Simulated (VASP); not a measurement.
VASP runs on Au (fcc) share one base input (PBE GGA, plane waves, VASP's PBE PAW potentials (set 64)) and change the settings named in each case.

POSCAR:
```
Au
1
    0.0000000000     2.0808000000     2.0808000000
    2.0808000000     0.0000000000     2.0808000000
    2.0808000000     2.0808000000     0.0000000000
Au
1
Direct
  0.0000000000   0.0000000000   0.0000000000
```

**KPOINTS**
```
Automatic mesh
0
Gamma
14 14 14
0 0 0
```

### INCAR
```
# general
SYSTEM =Au
PREC   =Accurate
ENCUT  =400   # plane-wave cut-off (eV)
LREAL  =F   # projection in real space or not
LASPH  =T   # aspherical one-centre terms

# electronic loop
EDIFF  =1E-6
NELM   =100
ALGO   =Normal   # blocked Davidson
LMAXMIX=6   # l cut-off of mixed one-centre charges

# smearing
ISMEAR =1
SIGMA  =0.1

# functional
GGA    =PE

# ions
ISIF   =2   # forces and stress, cell fixed

# output
LWAVE  =F
LCHARG =F
```

POTCAR, in this order: Au (PBE.64 set). Program: vasp_std.

```json
[
 {"change": "base run", "E(σ→0) (eV/atom)": "-3.2180", "pressure (GPa)": "-0.70", "−TS (eV)": "0.0006", "electronic steps": "11"},
 {"change": "AMIX = 0.05, BMIX = 0.0001, IMIX = 1", "E(σ→0) (eV/atom)": "-3.2180", "pressure (GPa)": "-0.37", "−TS (eV)": "0.0006", "electronic steps": "72"},
 {"change": "AMIX = 1.0, BMIX = 0.0001, IMIX = 4", "E(σ→0) (eV/atom)": "-3.2180", "pressure (GPa)": "-0.70", "−TS (eV)": "0.0006", "electronic steps": "12"},
 {"change": "AMIX = 1.0, BMIX = 1.0, IMIX = 1 (not converged)", "E(σ→0) (eV/atom)": "-7.0058", "pressure (GPa)": "415.71", "−TS (eV)": "-0.0006", "electronic steps": "100"},
 {"change": "AMIX = 0.2, BMIX = 0.0001, IMIX = 4", "E(σ→0) (eV/atom)": "-3.2180", "pressure (GPa)": "-0.75", "−TS (eV)": "0.0006", "electronic steps": "10"},
 {"change": "AMIX = 0.05, BMIX = 0.0001, IMIX = 4", "E(σ→0) (eV/atom)": "-3.2180", "pressure (GPa)": "-0.70", "−TS (eV)": "0.0006", "electronic steps": "13"}
]
```

Mixing settings change the path to self-consistency, not the converged state they lead to here. The pressure of -0.37 GPa under slow linear mixing (AMIX = 0.05, IMIX = 1) is no property of gold: the energy met EDIFF while the density was still slightly off, and the pressure is more sensitive to that than the energy. The energy and pressure of the run that did not converge mean nothing.

Unless said otherwise, spin-orbit coupling is left out, though it shifts the bands of the heavy elements here.

Left out are runs that ran out of time, are held back, or changed the cell or the kind of run, fixed moments of cells without a moment, rows past the twelfth, gaps on odd meshes, pressures of charged cells and columns that move by less than the noise.

The compound is Au in the fcc structure. The cell was not relaxed at this level.
